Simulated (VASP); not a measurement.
VASP ran on this input.

### KPOINTS
```
k-points along high-symmetry lines
6
Line-mode
Reciprocal
  0.000000   0.000000   0.000000 ! GAMMA
  0.500000   0.000000   0.500000 ! X

  0.500000   0.000000   0.500000 ! X
  0.625000   0.250000   0.625000 ! U

  0.375000   0.375000   0.750000 ! K
  0.000000   0.000000   0.000000 ! GAMMA

  0.000000   0.000000   0.000000 ! GAMMA
  0.500000   0.500000   0.500000 ! L

  0.500000   0.500000   0.500000 ! L
  0.500000   0.250000   0.750000 ! W

  0.500000   0.250000   0.750000 ! W
  0.500000   0.000000   0.500000 ! X
```

File POSCAR:
```
EuO
1
    0.0000000000     2.5700000000     2.5700000000
    2.5700000000     0.0000000000     2.5700000000
    2.5700000000     2.5700000000     0.0000000000
Eu O
1 1
Direct
  0.0000000000   0.0000000000   0.0000000000
  0.5000000000   0.5000000000   0.5000000000
```

### INCAR
```
SYSTEM = EuO
PREC = Accurate
ENCUT = 520
EDIFF = 1E-6
NELM = 100
ALGO = Normal
LREAL = .FALSE.
LASPH = .TRUE.
ISMEAR = 0
SIGMA = 0.05
GGA = PE
LMAXMIX = 6
LWAVE = .FALSE.
LCHARG = .FALSE.
ISIF = 2
```

POTCAR, in this order: Eu_2 O (PBE.64 set). Program: vasp_std.

Question: Does this input run properly? What does VASP do?

Answer: There is a fault: a line-mode KPOINTS file was used for a self-consistent run. The run ends without an error. Against the sound run, the energy per atom (σ→0) goes up by 0.788 eV/atom; the pressure rises by 11.27 GPa.

standard output:
```
 POSCAR found type information on POSCAR EuO
 POSCAR found :  2 types and       2 ions
 Reading from existing POTCAR
 Reading from existing POTCAR
 LDA part: xc-table for (Slater+PW92), standard interpolation
 POSCAR, INCAR and KPOINTS ok, starting setup
 WAVECAR not read
 entering main loop
       N       E                     dE             d eps       ncg     rms          rms(c)
DAV:   1     0.937431655930E+02    0.93743E+02   -0.62067E+03   832   0.119E+03
DAV:   2    -0.456354555558E+01   -0.98307E+02   -0.92829E+02  1268   0.317E+02
DAV:   3    -0.139294988845E+02   -0.93660E+01   -0.89106E+01  1267   0.958E+01
DAV:   4    -0.140664233434E+02   -0.13692E+00   -0.13658E+00  1245   0.972E+00
DAV:   5    -0.140676401083E+02   -0.12168E-02   -0.12163E-02  1140   0.794E-01    0.159E+01
DAV:   6    -0.116450764040E+02    0.24226E+01   -0.16048E+01  1182   0.299E+01    0.176E+01
DAV:   7    -0.115539292846E+02    0.91147E-01   -0.59441E-01  1197   0.687E+00    0.109E+01
DAV:   8    -0.115570027476E+02   -0.30735E-02   -0.97158E-02  1192   0.420E+00    0.102E+00
DAV:   9    -0.115561924226E+02    0.81033E-03   -0.43047E-03  1114   0.690E-01    0.273E-01
DAV:  10    -0.115568180514E+02   -0.62563E-03   -0.63762E-04   937   0.256E-01    0.108E-01
DAV:  11    -0.115568406574E+02   -0.22606E-04   -0.84027E-05  1203   0.109E-01    0.196E-02
DAV:  12    -0.115568464506E+02   -0.57932E-05   -0.96675E-06   909   0.275E-02    0.199E-03
DAV:  13    -0.115568464821E+02   -0.31431E-07   -0.34437E-07   707   0.499E-03
   1 F= -.11556846E+02 E0= -.11556846E+02  d E =-.103021E-14
```

### OUTCAR
```
------------------------ aborting loop because EDIFF is reached ----------------------------------------
  FORCE on cell =-STRESS in cart. coord.  units (eV):
  Direction    XX          YY          ZZ          XY          YZ          ZX
  --------------------------------------------------------------------------------------
  Total        0.5717341      0.5717341      0.5717341     -0.0000000      0.0000000     -0.0000000
  in kB       26.9820710     26.9820710     26.9820710     -0.0000000      0.0000000     -0.0000000
  external PRESSURE =      26.9820710 kB  Pullay stress =       0.0000000 kB
  volume of cell :       33.95
      direct lattice vectors                 reciprocal lattice vectors
     0.000000000  2.570000000  2.570000000    -0.194552529  0.194552529  0.194552529
     2.570000000  0.000000000  2.570000000     0.194552529 -0.194552529  0.194552529
     2.570000000  2.570000000  0.000000000     0.194552529  0.194552529 -0.194552529
  FREE ENERGIE OF THE ION-ELECTRON SYSTEM (eV)
  ---------------------------------------------------
  free  energy   TOTEN  =       -11.5568464821 eV

  energy  without entropy=      -11.5568464821  energy(sigma->0) =      -11.55684648
```
(Selected blocks of OUTCAR.)

To mend it, correct KPOINTS.
KPOINTS:
```
Automatic mesh
0
Gamma
7 7 7
0 0 0
```
The mended run (PBE GGA, plane waves, VASP's PBE PAW potentials (set 64)) converges, and its OSZICAR ends with
```
   1 F= -.13132666E+02 E0= -.13132666E+02  d E =-.167620E-11
```

The compound is EuO in the rock salt structure. The cell was not relaxed at this level. The 4f electrons are frozen in the core of the lanthanide potential, so 4f levels, which can set the real gap, and their magnetism are missing.
